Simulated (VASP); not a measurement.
# YS (F-43m) in VASP: single point with PBEsol

Aim: the single point of YS with PBEsol.

Everything below comes from runs of VASP 6.6.1. Logs are shortened: lines on timing, memory, paths and dates and some standing lists are left out, and cuts for length are marked.

## (1) Starting point

The structure is cubic, space group F-43m (No. 216). Conventional cell: a = 6.016 Å, b = 6.016 Å, c = 6.016 Å, α = 90.00°, β = 90.00°, γ = 90.00°. Y (site symmetry -43m) is surrounded by 4 S at 2.61 Å. Around S (site symmetry -43m) lie 4 Y at 2.61 Å.

The cell comes from a database or a generator and needn't be the stable form of this composition.

## (2) Single point, PBEsol

File INCAR:

```
SYSTEM = YS
PREC = Accurate
ENCUT = 520
EDIFF = 1E-7
ISMEAR = 0
SIGMA = 0.05
LREAL = .FALSE.
LASPH = .TRUE.
NELM = 80
ALGO = Normal
ISIF = 2
LWAVE = .FALSE.
LCHARG = .TRUE.
GGA = PS
LELF = .TRUE.
LVHAR = .TRUE.
NBANDS = 16
```

File KPOINTS:

```
regular mesh
0
G
  10 10 10
  0 0 0
```

File POSCAR:

```
YS
1.0
    0.0000000000      3.0082464412      3.0082464412
    3.0082464412      0.0000000000      3.0082464412
    3.0082464412      3.0082464412      0.0000000000
Y S
1 1
Direct
    0.0000000000      0.0000000000      0.0000000000
    0.2500000000      0.2500000000      0.2500000000
```

Potentials or basis: VASP PAW PBE potentials, release 64 (Y_sv, S).

Started as:

```sh
> cat potpaw_PBE.64/Y_sv/POTCAR potpaw_PBE.64/S/POTCAR > POTCAR
> mpirun -np 1 vasp_std > vasp.out
```

OUTCAR:

```text
SYSTEM = YS
   PREC = Accurate
   ENCUT = 520
   EDIFF = 1E-7
   ISMEAR = 0
   LREAL = .FALSE.
   LASPH = .TRUE.
   NELM = 80
   ISIF = 2
   GGA = PS

 ion  position               nearest neighbor table
   1  0.000  0.000  0.000-   2 2.61   2 2.61   2 2.61   2 2.61
   2  0.250  0.250  0.250-   1 2.61   1 2.61   1 2.61   1 2.61

  LATTYP: Found a face centered cubic cell.
 ALAT       =     6.0164928824

  Lattice vectors:

 A1 = (   0.0000000000,   3.0082464412,   3.0082464412)
 A2 = (   3.0082464412,   0.0000000000,   3.0082464412)
 A3 = (   3.0082464412,   3.0082464412,   0.0000000000)

Analysis of symmetry for initial positions (statically):
=====================================================================
 Subroutine PRICEL returns:
 Original cell was already a primitive cell.

 Routine SETGRP: Setting up the symmetry group for a
 face centered cubic supercell.

 Subroutine GETGRP returns: Found 24 space group operations
 (whereof 24 operations were pure point group operations)
 out of a pool of 48 trial point group operations.

The static configuration has the point symmetry T_d .

Analysis of symmetry for dynamics (positions and initial velocities):
=====================================================================
 Subroutine PRICEL returns:
 Original cell was already a primitive cell.

 Routine SETGRP: Setting up the symmetry group for a
 face centered cubic supercell.

 Subroutine GETGRP returns: Found 24 space group operations
 (whereof 24 operations were pure point group operations)
 out of a pool of 48 trial point group operations.

The dynamic configuration has the point symmetry T_d .

 Subroutine INISYM returns: Found 24 space group operations
 (whereof 24 operations are pure point group operations),
 and found     1 'primitive' translations

----------------------------------------------------------------------------------------

                                     Primitive cell

  volume of cell :      54.4465

  direct lattice vectors                    reciprocal lattice vectors
     0.000000000  3.008246441  3.008246441    -0.166209787  0.166209787  0.166209787
     3.008246441  0.000000000  3.008246441     0.166209787 -0.166209787  0.166209787
     3.008246441  3.008246441  0.000000000     0.166209787  0.166209787 -0.166209787

  length of vectors
     4.254302916  4.254302916  4.254302916     0.287883796  0.287883796  0.287883796

[... 79 lines left out ...]
   NELM   =     80;   NELMIN=  2; NELMDL= -5     # of ELM steps
   EDIFF  = 0.1E-06   stopping-criterion for ELM
   LREAL  =      F    real-space projection
   EDIFFG = 0.1E-05   stopping-criterion for IOM
   NSW    =      0    number of steps for IOM
   IBRION =     -1    ionic relax: 0-MD 1-quasi-New 2-CG
   NFREE  =      0    steps in history (QN), initial steepest desc. (CG)
   ISIF   =      2    stress and relaxation
   ISYM   =      2    0-nonsym 1-usesym 2-fastsym
   POTIM  = 0.5000    time-step for ionic-motion
   TEBEG  =    0.0;   TEEND  =   0.0 temperature during run
   PSTRESS=    0.0 pullay stress
   NELECT =      17.0000    total number of electrons
   NUPDOWN=      -1.0000    fix difference up-down
   EMIN   =  10.00;   EMAX   =-10.00  energy-range for DOS
   EFERMI =   0.00;   METHOD = LEGACY
   ISMEAR =     0;   SIGMA  =   0.05  broadening in eV -4-tet -1-fermi 0-gaus
   EFERMI_NEDOS =   21; number of points for ismear=-14 and -15
   IALGO  =     38    algorithm
   IMIX   =      4    mixing-type and parameters
     AMIX     =   0.40;   BMIX     =  1.00
     AMIX_MAG =   1.60;   BMIX_MAG =  1.00
  volume/ion in A,a.u.               =      27.22       183.71
  Fermi-wavevector in a.u.,A,eV,Ry     =   1.110626  2.098778 16.782643  1.233489
  Thomas-Fermi vector in A             =   2.247179
   LORBIT       =      0    0 simple, 1 ext, 2 COOP (PROOUT), +10 PAW based schemes
   GGA     = PS    functional components
   LHFCALC =     F    Hartree Fock is set to
   AEXX    =    0.0000 exact exchange contribution
   IVDW    =     0    specifies the selected vdW correction
   LEPSILON=     F    determine dielectric tensor
   LRPA    =     F    only Hartree local field effects (RPA)
 non-spin polarized calculation
 Gauss-broadening in eV      SIGMA  =   0.05
  energy-cutoff  :      520.00
  volume of cell :       54.45
 maximum number of plane-waves:      1478
   NGX = 15   NGY = 15   NGZ = 15

 number of electron      17.0000001 magnetization

 Free energy of the ion-electron system (eV)
  ---------------------------------------------------
  ext. energy  EPLUGINS =         0.00000000
  ---------------------------------------------------
  free energy    TOTEN  =       -14.45386121 eV

  energy without entropy =      -14.45216724  energy(sigma->0) =      -14.45301423

 E-fermi :   4.3351     XC(G=0):  -9.2423

 val. band max:        4.3252974356   @ k =   0.3000   0.2000   0.0000
 cond. band min:       4.3425206585   @ k =   0.4000   0.2000   0.0000
 fundamental gap:      0.0172232229
 Fermi energy:         4.3350568651

 k-point     1 :       0.0000    0.0000    0.0000
  band No.  band energies     occupation
      1     -38.9524      2.00000
      2     -18.9928      2.00000
      3     -18.9928      2.00000
      4     -18.9928      2.00000
      5      -9.9699      2.00000
      6      -0.4733      2.00000
[... 433 lines left out ...]
      3     -19.0445      2.00000
      4     -19.0392      2.00000
      5      -9.4024      2.00000
      6      -1.2779      2.00000
[... 8 lines left out ...]
     15      11.2500      0.00000
     16      12.3820      0.00000

 [... further k-points ...]

------------------------ aborting loop because EDIFF is reached ----------------------------------------

  FORCE on cell =-STRESS in cart. coord.  units (eV):
  Direction    XX          YY          ZZ          XY          YZ          ZX
  --------------------------------------------------------------------------------------
  -------------------------------------------------------------------------------------
  Total        0.3285304      0.3285304      0.3285304     -0.0000000     -0.0000000     -0.0000000
  in kB        9.6675395      9.6675395      9.6675395     -0.0000000     -0.0000000     -0.0000000
  external PRESSURE =       9.6675395 kB  Pullay stress =       0.0000000 kB

 VOLUME and BASIS-vectors are now :
 -----------------------------------------------------------------------------
  energy-cutoff  :      520.00
  volume of cell :       54.45
      direct lattice vectors                 reciprocal lattice vectors
     0.000000000  3.008246441  3.008246441    -0.166209787  0.166209787  0.166209787
     3.008246441  0.000000000  3.008246441     0.166209787 -0.166209787  0.166209787
     3.008246441  3.008246441  0.000000000     0.166209787  0.166209787 -0.166209787

 POSITION                                       TOTAL-FORCE (eV/Angst)
 -----------------------------------------------------------------------------------
      0.00000      0.00000      0.00000         0.000000      0.000000     -0.000000
      1.50412      1.50412      1.50412        -0.000000     -0.000000      0.000000
 -----------------------------------------------------------------------------------
    total drift:                                0.000000      0.000000      0.000000

  FREE ENERGIE OF THE ION-ELECTRON SYSTEM (eV)
  ---------------------------------------------------
  free  energy   TOTEN  =       -14.4538612089 eV

  energy  without entropy=      -14.4521672423  energy(sigma->0) =      -14.45301423
```

OSZICAR:

```text
N       E                     dE             d eps       ncg     rms          rms(c)
DAV:   1     0.642403749730E+02    0.64240E+02   -0.77915E+03  1504   0.950E+02
DAV:   2    -0.110942733427E+02   -0.75335E+02   -0.70405E+02  2008   0.204E+02
DAV:   3    -0.152037178059E+02   -0.41094E+01   -0.40751E+01  2024   0.376E+01
DAV:   4    -0.153643173970E+02   -0.16060E+00   -0.16056E+00  2152   0.739E+00
DAV:   5    -0.153663924185E+02   -0.20750E-02   -0.20749E-02  2088   0.720E-01    0.288E+01
DAV:   6    -0.144958093790E+02    0.87058E+00   -0.13132E+00  1736   0.675E+00    0.205E+01
DAV:   7    -0.144695581014E+02    0.26251E-01   -0.47761E-01  2280   0.421E+00    0.612E+00
DAV:   8    -0.144550048454E+02    0.14553E-01   -0.12480E-01  1704   0.207E+00    0.663E-01
DAV:   9    -0.144539036127E+02    0.11012E-02   -0.77638E-03  1856   0.576E-01    0.245E-01
DAV:  10    -0.144538449692E+02    0.58643E-04   -0.44795E-04  2104   0.179E-01    0.138E-01
DAV:  11    -0.144538642693E+02   -0.19300E-04   -0.16493E-04  2112   0.796E-02    0.656E-02
DAV:  12    -0.144538598084E+02    0.44609E-05   -0.29743E-05  1968   0.409E-02    0.247E-02
DAV:  13    -0.144538613048E+02   -0.14964E-05   -0.31331E-06  1968   0.128E-02    0.651E-03
DAV:  14    -0.144538612089E+02    0.95920E-07   -0.28426E-07  2008   0.369E-03
   1 F= -.14453861E+02 E0= -.14453014E+02  d E =-.169397E-02
```

stdout:

```text
POSCAR found type information on POSCAR Y S
 POSCAR found :  2 types and       2 ions
 scaLAPACK will be used
 -----------------------------------------------------------------------------
|                                                                             |
|                                                                             |
|     You enforced a specific xc type in the INCAR file but a different       |
|     I HOPE YOU KNOW WHAT YOU ARE DOING!                                     |
|                                                                             |
 -----------------------------------------------------------------------------

 LDA part: xc-table for (Slater+PW92), standard interpolation
 POSCAR, INCAR and KPOINTS ok, starting setup
 FFT: planning ... GRIDC
 FFT: planning ... GRID_SOFT
 FFT: planning ... GRID
 WAVECAR not read
 entering main loop
```

It took 55 s on 1 thread of Intel Xeon Platinum 8375C at 2.90GHz (Ice Lake), shared host; peak memory 0.21 GiB.

Results:

* Free energy: -14.4539 eV
* Pressure: 1.0 GPa
* Band gap on the k mesh: none (metal or under the smearing width)

Levels at points of the mesh, in eV from the Fermi level:
| k point | band 4 | band 5 | band 6 | band 7 | band 8 | band 9 | band 10 | band 11 | band 12 | band 13 |
| --- | --- | --- | --- | --- | --- | --- | --- | --- | --- | --- |
| (0.00, 0.00, 0.00) | -23.33 | -14.30 | -4.81 | -4.81 | -4.81 | -0.31 | 1.31 | 1.31 | 4.46 | 4.46 |
| (0.50, 0.00, 0.00) | -23.35 | -13.78 | -5.32 | -4.50 | -4.50 | 1.16 | 1.67 | 1.67 | 2.64 | 3.07 |
| (0.50, 0.50, 0.00) | -23.39 | -13.61 | -5.75 | -4.04 | -4.04 | -0.75 | 1.12 | 2.65 | 2.65 | 2.76 |

Caveat: the PAW data sets were made with another functional, which shifts forces and pressure a little.
